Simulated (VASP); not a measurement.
Level of theory: PBE GGA, VASP's PBE PAW potentials (set 64) (plane waves; VASP).

Input for VASP

**POSCAR**
```
Al
1
    0.0000000000     2.0101560000     2.0535940000
    2.0464340000     0.0000000000     2.0535940000
    2.0464340000     2.0101560000     0.0000000000
Al
1
Direct
  0.0000000000   0.0000000000   0.0000000000
```

INCAR:
```
# general
SYSTEM = Al
PREC   = Accurate
ENCUT  = 400   # plane-wave cut-off (eV)
LREAL  = .False.   # projection in real space or not
LASPH  = .True.
NBANDS = 10

# electronic loop
EDIFF  = 1E-6   # SCF stop (eV)
NELM   = 100   # most electronic steps
ALGO   = Normal   # blocked Davidson

# smearing
ISMEAR = 1   # Methfessel-Paxton
SIGMA  = 0.1

# functional
GGA    = PE

# ions
ISIF   = 2   # forces and stress, cell fixed

# output
LWAVE  = .False.
LCHARG = .False.
```

**KPOINTS**
```
Automatic mesh
0
Gamma
14 14 14
0 0 0
```

POTCAR, in this order: Al (PBE.64 set). Program: vasp_std.

The run wrote:

**OUTCAR**
```
 ion  position               nearest neighbor table
   1  0.000  0.000  0.000-
  LATTYP: Found a face centered orthorhombic cell.
 ALAT       =     4.0203120000
 B/A-ratio  =     1.0180473555
 C/A-ratio  =     1.0216092681
 Subroutine PRICEL returns:
 Original cell was already a primitive cell.
 Subroutine GETGRP returns: Found  8 space group operations
The static configuration has the point symmetry D_2h.
The dynamic configuration has the point symmetry D_2h.
 Subroutine INISYM returns: Found  8 space group operations
 Subroutine IBZKPT returns following result:
 Found    428 irreducible k-points:

 Following reciprocal coordinates:
            Coordinates               Weight
  0.000000  0.000000  0.000000      1.000000
  0.071429 -0.000000  0.000000      8.000000
  0.142857 -0.000000  0.000000      8.000000
  0.214286 -0.000000  0.000000      8.000000
  0.285714 -0.000000  0.000000      8.000000
  0.357143 -0.000000  0.000000      8.000000
  0.428571 -0.000000  0.000000      8.000000
  0.500000 -0.000000  0.000000      4.000000
  0.071429  0.071429  0.000000      2.000000
  0.142857  0.071429  0.000000      8.000000
  0.214286  0.071429  0.000000      8.000000
  0.285714  0.071429  0.000000      8.000000
  0.357143  0.071429  0.000000      8.000000
  0.428571  0.071429  0.000000      8.000000
  0.500000  0.071429  0.000000      8.000000
 -0.428571  0.071429 -0.000000      8.000000
 -0.357143  0.071429 -0.000000      8.000000
 -0.285714  0.071429  0.000000      8.000000
 -0.214286  0.071429 -0.000000      8.000000
 -0.142857  0.071429 -0.000000      8.000000
 -0.071429  0.071429 -0.000000      4.000000
  0.142857  0.142857  0.000000      2.000000
  0.214286  0.142857 -0.000000      8.000000
...
```

OSZICAR:
```
       N       E                     dE             d eps       ncg     rms          rms(c)
DAV:   1    -0.168420456138E+01   -0.16842E+01   -0.67989E+02  8674   0.122E+02
DAV:   2    -0.373027985824E+01   -0.20461E+01   -0.19824E+01 11736   0.251E+01
DAV:   3    -0.375657376640E+01   -0.26294E-01   -0.26169E-01 10414   0.206E+00
DAV:   4    -0.375666492020E+01   -0.91154E-04   -0.91147E-04  9798   0.135E-01
DAV:   5    -0.375666562002E+01   -0.69983E-06   -0.70036E-06  9830   0.104E-02    0.127E+00
DAV:   6    -0.374368438616E+01    0.12981E-01   -0.16832E-03  9402   0.158E-01    0.739E-01
DAV:   7    -0.373421844300E+01    0.94659E-02   -0.50673E-03  9138   0.256E-01    0.141E-01
DAV:   8    -0.373421387505E+01    0.45679E-05   -0.24714E-05  9990   0.267E-02    0.790E-03
DAV:   9    -0.373421248531E+01    0.13897E-05   -0.10607E-06  9750   0.376E-03    0.106E-03
DAV:  10    -0.373421194282E+01    0.54249E-06   -0.63844E-09  5878   0.421E-04
   1 F= -.37342119E+01 E0= -.37341986E+01  d E =-.399456E-04
```

OUTCAR:
```
------------------------ aborting loop because EDIFF is reached ----------------------------------------
  FORCE on cell =-STRESS in cart. coord.  units (eV):
  Direction    XX          YY          ZZ          XY          YZ          ZX
  --------------------------------------------------------------------------------------
  Total       -0.2475645     -0.1307634     -0.2496129      0.0000000      0.0000000      0.0000000
  in kB      -23.4761465    -12.4000889    -23.6703927      0.0000000      0.0000000      0.0000000
  external PRESSURE =     -19.8488760 kB  Pullay stress =       0.0000000 kB
  volume of cell :       16.90
      direct lattice vectors                 reciprocal lattice vectors
     0.000000000  2.010156000  2.053594000    -0.244327450  0.248736914  0.243475585
     2.046434000  0.000000000  2.053594000     0.244327450 -0.248736914  0.243475585
     2.046434000  2.010156000  0.000000000     0.244327450  0.248736914 -0.243475585
 POSITION                                       TOTAL-FORCE (eV/Angst)
 -----------------------------------------------------------------------------------
      0.00000      0.00000      0.00000         0.000000      0.000000     -0.000000
 -----------------------------------------------------------------------------------
    total drift:                                0.000000      0.000000     -0.000000
  FREE ENERGIE OF THE ION-ELECTRON SYSTEM (eV)
  ---------------------------------------------------
  free  energy   TOTEN  =        -3.7342119428 eV

  energy  without entropy=       -3.7341719972  energy(sigma->0) =       -3.73419863
```
(Selected blocks of OUTCAR.)

### OUTCAR
```
 val. band max:        7.7293319691   @ k =   0.3571  -0.4286   0.0714

 cond. band min:       7.7335857061   @ k =   0.1429  -0.2857   0.0714


 Fermi energy:         7.7333112555

 k-point     1 :       0.0000    0.0000    0.0000
  band No.  band energies     occupation
      1      -3.2165      2.00000
      2      20.1613      0.00000
      3      20.1997      0.00000
      4      20.3902      0.00000
      5      21.5184      0.00000
      6      21.5760      0.00000
      7      21.5860      0.00000
      8      24.0569      0.00000
      9      26.5423      0.00000
     10      27.2501      0.00000

 k-point     2 :       0.0714   -0.0000    0.0000
  band No.  band energies     occupation
      1      -3.0800      2.00000
      2      18.0975      0.00000
      3      19.6891      0.00000
      4      19.8378      0.00000
      5      22.2125      0.00000
      6      22.2709      0.00000
      7      22.2816      0.00000
      8      25.4199      0.00000
      9      25.8155      0.00000
     10      26.4857      0.00000

 k-point     3 :       0.1429   -0.0000    0.0000
  band No.  band energies     occupation
      1      -2.6711      2.00000
      2      15.2487      0.00000
      3      19.0237      0.00000
      4      19.2103      0.00000
      5      22.1874      0.00000
      6      23.3015      0.00000
      7      23.3914      0.00000
      8      24.7065      0.00000
      9      25.1682      0.00000
     10      28.0817      0.00000

 k-point     4 :       0.2143   -0.0000    0.0000
  band No.  band energies     occupation
      1      -1.9922      2.00000
      2      12.4751      0.00000
      3      18.5292      0.00000
      4      18.7648      0.00000
      5      21.9752      0.00000
      6      22.5988      0.00000
      7      23.1776      0.00000
      8      25.4750      0.00000
      9      25.6006      0.00000
     10      26.9462      0.00000

 k-point     5 :       0.2857   -0.0000    0.0000
...
```

The crystal is fcc Al with its cell strained from cubic to face-centred orthorhombic (Fmmm). The cell was not relaxed at this level. The run is one of a series of settings (NBANDS = 10 against the base run), some of them coarse on purpose.
